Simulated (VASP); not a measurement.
# Mn3B4 in VASP: single point with PBE

Aim: the single point of Mn3B4 with PBE.

All numbers are computed with VASP 6.6.1; they aren't measurements. Logs are shortened: lines on timing, memory, paths and dates and some standing lists are left out, and cuts for length are marked.

## 1. The cell of the first run

The typed cell holds 7 atoms: a = 2.952 Å, b = 2.952 Å, c = 9.140 Å, α = 90.00°, β = 90.00°, γ = 120.00°.

The cell was generated, and may not be a known phase.

## 2. Single point, PBE, collinear spin, ferrimagnetic start

File INCAR:

```
SYSTEM = Mn3B4
PREC     = Accurate       ! precision mode
ENCUT    = 500            ! plane-wave cutoff, eV
EDIFF    = 1E-6           ! SCF threshold, eV
ISMEAR   = 0              ! smearing method
SIGMA    = 0.1            ! smearing width, eV
LREAL    = .FALSE.        ! projectors in reciprocal space
LASPH    = .TRUE.         ! aspherical terms in the spheres
NELM     = 200            ! most SCF steps
ALGO     = Normal         ! electronic algorithm
ISIF     = 2              ! what is computed and relaxed
LWAVE    = .FALSE.        ! write WAVECAR
LCHARG   = .FALSE.        ! write CHGCAR
ISPIN    = 2              ! spin polarisation
MAGMOM   = -4 4 -4 0 0 0 0 ! initial moments
LORBIT   = 11             ! projections on sites
LMAXMIX  = 4              ! l up to which the mixer works
GGA      = PE             ! functional
NBANDS   = 38             ! bands
GGA_COMPAT= .FALSE.
```

File KPOINTS:

```
Automatic mesh
0
G
  6 6 2
  0 0 0
```

File POSCAR:

```
Mn3B4
1.0
    2.9522699288      0.0000000027      0.0000000000
   -1.4761349667      2.5567407558      0.0000000000
    0.0000000000      0.0000000000      9.1395036157
Mn B
3 4
Direct
    0.6666666667      0.3333333333      0.7597846550
    0.6666666667      0.3333333333      0.2402152497
    0.6666666667      0.3333333333      0.5000002995
    0.3333333333      0.6666666667      0.8930177247
    0.3333333333      0.6666666667      0.1069823550
    0.0000000000      0.0000000000      0.1068962565
    0.0000000000      0.0000000000      0.8931034596
```

Potentials or basis: VASP PAW PBE potentials, release 64 (Mn_pv, B).

Launch:

```sh
$ cat potpaw_PBE.64/Mn_pv/POTCAR potpaw_PBE.64/B/POTCAR > POTCAR
$ mpirun -np 1 vasp_std > vasp.out
```

OUTCAR:

```text
SYSTEM = Mn3B4
   PREC = Accurate
   ENCUT = 500
   EDIFF = 1E-6
   ISMEAR = 0
   LREAL = .FALSE.
   LASPH = .TRUE.
   NELM = 200
   ISIF = 2
   ISPIN = 2
   LORBIT = 11
   GGA = PE

 ion  position               nearest neighbor table
   1  0.667  0.333  0.760-   4 2.09   4 2.09   4 2.09   7 2.10   7 2.10   7 2.10   3 2.37
   2  0.667  0.333  0.240-   5 2.09   5 2.09   5 2.09   6 2.10   6 2.10   6 2.10   3 2.37
   3  0.667  0.333  0.500-   1 2.37   2 2.37
   4  0.333  0.667  0.893-   7 1.70   7 1.70   7 1.70   5 1.96   1 2.09   1 2.09   1 2.09
   5  0.333  0.667  0.107-   6 1.70   6 1.70   6 1.70   4 1.96   2 2.09   2 2.09   2 2.09
   6  0.000  0.000  0.107-   5 1.70   5 1.70   5 1.70   7 1.95   2 2.10   2 2.10   2 2.10
   7  0.000  0.000  0.893-   4 1.70   4 1.70   4 1.70   6 1.95   1 2.10   1 2.10   1 2.10

  LATTYP: Found a hexagonal cell.
 ALAT       =     2.9522699288
 C/A-ratio  =     3.0957547366

  Lattice vectors:

 A1 = (   2.9522699288,   0.0000000027,   0.0000000000)
 A2 = (  -1.4761349667,   2.5567407558,   0.0000000000)
 A3 = (   0.0000000000,   0.0000000000,   9.1395036157)

Analysis of symmetry for initial positions (statically):
=====================================================================
 Subroutine PRICEL returns:
 Original cell was already a primitive cell.

 Routine SETGRP: Setting up the symmetry group for a
 hexagonal supercell.

 Subroutine GETGRP returns: Found 12 space group operations
 (whereof 12 operations were pure point group operations)
 out of a pool of 24 trial point group operations.

The static configuration has the point symmetry D_3h.

Analysis of symmetry for dynamics (positions and initial velocities):
=====================================================================
 Subroutine PRICEL returns:
 Original cell was already a primitive cell.

 Routine SETGRP: Setting up the symmetry group for a
 hexagonal supercell.

 Subroutine GETGRP returns: Found 12 space group operations
 (whereof 12 operations were pure point group operations)
 out of a pool of 24 trial point group operations.

The dynamic configuration has the point symmetry D_3h.

Analysis of structural, dynamic, and magnetic symmetry:
=====================================================================
 Subroutine PRICEL returns:
 Original cell was already a primitive cell.

 Routine SETGRP: Setting up the symmetry group for a
 hexagonal supercell.

 Subroutine GETGRP returns: Found  6 space group operations
 (whereof  6 operations were pure point group operations)
 out of a pool of 24 trial point group operations.

The overall configuration has the point symmetry C_3v.

 Subroutine INISYM returns: Found  6 space group operations
 (whereof  6 operations are pure point group operations),
 and found     1 'primitive' translations

----------------------------------------------------------------------------------------

                                     Primitive cell

  volume of cell :      68.9867

  direct lattice vectors                    reciprocal lattice vectors
     2.952269929  0.000000003  0.000000000     0.338722415  0.195561478  0.000000000
    -1.476134967  2.556740756  0.000000000    -0.000000000  0.391122955  0.000000000
     0.000000000  0.000000000  9.139503616     0.000000000  0.000000000  0.109415133

  length of vectors
     2.952269929  2.952269929  9.139503616     0.391122955  0.391122955  0.109415133

  position of ions in fractional coordinates (direct lattice)
     0.666666667  0.333333333  0.759784655
     0.666666667  0.333333333  0.240215250
     0.666666667  0.333333333  0.500000300
     0.333333333  0.666666667  0.893017725
     0.333333333  0.666666667  0.106982355
     0.000000000  0.000000000  0.106896257
     0.000000000  0.000000000  0.893103460

  ion indices of the primitive-cell ions
   primitive index   ion index
                 1           1
                 2           2
                 3           3
[... 43 lines left out ...]
  0.500000  0.000000  0.500000      3.000000
  0.166667  0.166667  0.500000      6.000000
  0.333333  0.166667  0.500000     12.000000
  0.333333  0.333333  0.500000      2.000000
   k-points           NKPTS =     14   k-points in BZ     NKDIM =     14   number of bands    NBANDS=     38
   number of dos      NEDOS =    301   number of ions     NIONS =      7
   total plane-waves  NPLWV =  40320
   dimension x,y,z NGX =    24 NGY =   24 NGZ =   70
   dimension x,y,z NGXF=    48 NGYF=   48 NGZF=  140
   ions per type =               3   4
   NGX,Y,Z   is equivalent  to a cutoff of  13.51, 13.51, 12.73 a.u.
   NGXF,Y,Z  is equivalent  to a cutoff of  27.03, 27.03, 25.47 a.u.
 SYSTEM =  Mn3B4
   PREC   = accura    normal or accurate (medium, high low for compatibility)
   ISTART =      0    job   : 0-new  1-cont  2-samecut
   ICHARG =      2    charge: 1-file 2-atom 10-const
   ISPIN  =      2    spin polarized calculation?
   LNONCOLLINEAR =      F non collinear calculations
   LSORBIT =      F    spin-orbit coupling
   LASPH  =      T    aspherical Exc in radial PAW
   ENCUT  =  500.0 eV  36.75 Ry    6.06 a.u.   5.38  5.38 16.66*2*pi/ulx,y,z
   NELM   =    200;   NELMIN=  2; NELMDL= -5     # of ELM steps
   EDIFF  = 0.1E-05   stopping-criterion for ELM
   LREAL  =      F    real-space projection
   EDIFFG = 0.1E-04   stopping-criterion for IOM
   NSW    =      0    number of steps for IOM
   IBRION =     -1    ionic relax: 0-MD 1-quasi-New 2-CG
   NFREE  =      0    steps in history (QN), initial steepest desc. (CG)
   ISIF   =      2    stress and relaxation
   ISYM   =      2    0-nonsym 1-usesym 2-fastsym
   POTIM  = 0.5000    time-step for ionic-motion
   TEBEG  =    0.0;   TEEND  =   0.0 temperature during run
   PSTRESS=    0.0 pullay stress
   NELECT =      51.0000    total number of electrons
   NUPDOWN=      -1.0000    fix difference up-down
   EMIN   =  10.00;   EMAX   =-10.00  energy-range for DOS
   EFERMI =   0.00;   METHOD = LEGACY
   ISMEAR =     0;   SIGMA  =   0.10  broadening in eV -4-tet -1-fermi 0-gaus
   EFERMI_NEDOS =   21; number of points for ismear=-14 and -15
   IALGO  =     38    algorithm
   IMIX   =      4    mixing-type and parameters
     AMIX     =   0.40;   BMIX     =  1.00
     AMIX_MAG =   1.60;   BMIX_MAG =  1.00
  volume/ion in A,a.u.               =       9.86        66.51
  Fermi-wavevector in a.u.,A,eV,Ry     =   1.480277  2.797319 29.813373  2.191221
  Thomas-Fermi vector in A             =   2.594331
   LORBIT       =     11    0 simple, 1 ext, 2 COOP (PROOUT), +10 PAW based schemes
   GGA     = PE    functional components
   LHFCALC =     F    Hartree Fock is set to
   AEXX    =    0.0000 exact exchange contribution
   IVDW    =     0    specifies the selected vdW correction
   LEPSILON=     F    determine dielectric tensor
   LRPA    =     F    only Hartree local field effects (RPA)
 spin polarized calculation
 Gauss-broadening in eV      SIGMA  =   0.10
  energy-cutoff  :      500.00
  volume of cell :       68.99
 maximum number of plane-waves:      1798
 NGX is ok and might be reduce to    24
   NGX = 11   NGY = 11   NGZ = 33

 number of electron      51.0000000 magnetization      -2.0018460

 Free energy of the ion-electron system (eV)
  ---------------------------------------------------
  ext. energy  EPLUGINS =         0.00000000
  ---------------------------------------------------
  free energy    TOTEN  =       -52.26768710 eV

  energy without entropy =      -52.23922397  energy(sigma->0) =      -52.25345554

 E-fermi :   7.3309     XC(G=0): -12.1382

 val. band max:        7.2934314731   @ k =   0.1667   0.0000   0.0000
 cond. band min:       7.3411752772   @ k =   0.3333   0.1667   0.5000
 fundamental gap:      0.0477438040
 Fermi energy:         7.3308578712

 spin component 1

 k-point     1 :       0.0000    0.0000    0.0000
  band No.  band energies     occupation
      1     -41.3311      1.00000
      2     -41.2436      1.00000
      3     -41.2436      1.00000
      4     -40.6155      1.00000
      5     -40.4729      1.00000
      6     -40.4729      1.00000
[... 549 lines left out ...]
     36      12.5806      0.00000
     37      14.4477      0.00000
 Fermi energy:         7.3308578712

 spin component 2

 k-point     1 :       0.0000    0.0000    0.0000
  band No.  band energies     occupation
      1     -42.1889      1.00000
      2     -42.1889      1.00000
      3     -42.1073      1.00000
      4     -40.5660      1.00000
      5     -40.5660      1.00000
      6     -40.3548      1.00000
[... 549 lines left out ...]
     36      12.5750      0.00000
     37      14.0888      0.00000
 [bands above 37 left out]

------------------------ aborting loop because EDIFF is reached ----------------------------------------

  FORCE on cell =-STRESS in cart. coord.  units (eV):
  Direction    XX          YY          ZZ          XY          YZ          ZX
  --------------------------------------------------------------------------------------
  -------------------------------------------------------------------------------------
  Total       -0.4793496     -0.4793496     -0.0016884     -0.0000000      0.0000000     -0.0000000
  in kB      -11.1326259    -11.1326259     -0.0392125     -0.0000000      0.0000000     -0.0000000
  external PRESSURE =      -7.4348214 kB  Pullay stress =       0.0000000 kB

 VOLUME and BASIS-vectors are now :
 -----------------------------------------------------------------------------
  energy-cutoff  :      500.00
  volume of cell :       68.99
      direct lattice vectors                 reciprocal lattice vectors
     2.952269929  0.000000003  0.000000000     0.338722415  0.195561478  0.000000000
    -1.476134967  2.556740756  0.000000000    -0.000000000  0.391122955  0.000000000
     0.000000000  0.000000000  9.139503616     0.000000000  0.000000000  0.109415133

 POSITION                                       TOTAL-FORCE (eV/Angst)
 -----------------------------------------------------------------------------------
      1.47613      0.85225      6.94405        -0.000000      0.000000      0.162960
      1.47613      0.85225      2.19545         0.000000     -0.000000      0.225307
      1.47613      0.85225      4.56975        -0.000000     -0.000000     -0.015506
     -0.00000      1.70449      8.16174         0.000000      0.000000     -0.020783
     -0.00000      1.70449      0.97777        -0.000000      0.000000     -0.165394
      0.00000      0.00000      0.97698         0.000000      0.000000     -0.163961
      0.00000      0.00000      8.16252         0.000000      0.000000     -0.022624
 -----------------------------------------------------------------------------------
    total drift:                               -0.000000      0.000000      0.000450

  FREE ENERGIE OF THE ION-ELECTRON SYSTEM (eV)
  ---------------------------------------------------
  free  energy   TOTEN  =       -52.2676871001 eV

  energy  without entropy=      -52.2392239719  energy(sigma->0) =      -52.25345554

 total charge

# of ion       s       p       d       tot
------------------------------------------
    1        0.326   6.355   5.312  11.993
    2        0.326   6.362   5.297  11.984
    3        0.324   6.173   4.999  11.497
    4        0.714   1.339   0.000   2.053
    5        0.715   1.343   0.000   2.058
    6        0.715   1.343   0.000   2.058
    7        0.714   1.339   0.000   2.053
--------------------------------------------------
tot          3.834  24.254  15.607  43.696

 magnetization (x)

# of ion       s       p       d       tot
------------------------------------------
    1        0.000   0.015   0.025   0.041
    2        0.006   0.018   1.357   1.381
    3       -0.008  -0.007  -3.297  -3.312
    4        0.001   0.008   0.000   0.009
    5       -0.003  -0.025   0.000  -0.028
    6       -0.003  -0.025   0.000  -0.028
    7        0.001   0.008   0.000   0.009
--------------------------------------------------
tot         -0.006  -0.009  -1.915  -1.930
```

It took 4.8 min on 1 thread of Intel Xeon 8481C, shared host; peak memory 0.24 GiB.

What came out:

```
Free energy                                           : -52.2677 eV
Pressure                                              : -0.7 GPa
Largest force                                         : 0.225 eV/Å
Net moment                                            : -2.00 μB per cell
Site moments                                          : Mn +0.04, +1.38, -3.31; B +0.01, -0.03 (each value once) μB
Valence electrons inside the program's atomic spheres : Mn 11.99, 11.98, 11.50; B 2.05, 2.06 (each value once)
```

Forces on the atoms (eV/Å):
```
Mn   0.000  0.000  0.163
Mn   0.000  0.000  0.225
Mn   0.000  0.000 -0.016
B    0.000  0.000 -0.021
B    0.000  0.000 -0.165
B    0.000  0.000 -0.164
B    0.000  0.000 -0.023
```

Stress tensor (GPa, compression positive):
```
-1.11  0.00  0.00
 0.00 -1.11  0.00
 0.00  0.00  0.00
```

Levels at points of the mesh, in eV from the Fermi level:
Spin up:
```
           k point  band 21  band 22  band 23  band 24  band 25  band 26  band 27  band 28
(0.00, 0.00, 0.00)    -1.44    -1.39    -0.88    -0.88     0.37     0.93     0.93     1.25
(0.50, 0.00, 0.00)    -1.73    -0.63    -0.33    -0.19     0.41     0.59     0.94     1.45
(0.00, 0.00, 0.50)    -1.45    -0.91    -0.86    -0.86    -0.16     1.07     1.07     1.10
(0.50, 0.00, 0.50)    -1.62    -0.78    -0.40    -0.33     0.25     0.41     1.39     1.60
```
Spin down:
```csv
k point,band 24,band 25,band 26,band 27,band 28,band 29
"(0.00, 0.00, 0.00)",-1.09,-0.79,-0.79,-0.23,-0.23,0.38
"(0.50, 0.00, 0.00)",-0.95,0.31,0.48,0.52,0.82,1.12
"(0.00, 0.00, 0.50)",-1.10,-0.68,-0.68,-0.32,-0.32,0.25
"(0.50, 0.00, 0.50)",-0.95,-0.07,0.31,0.52,1.12,1.18
```

Caveat: the k points lie up to 0.41 Å⁻¹ apart.
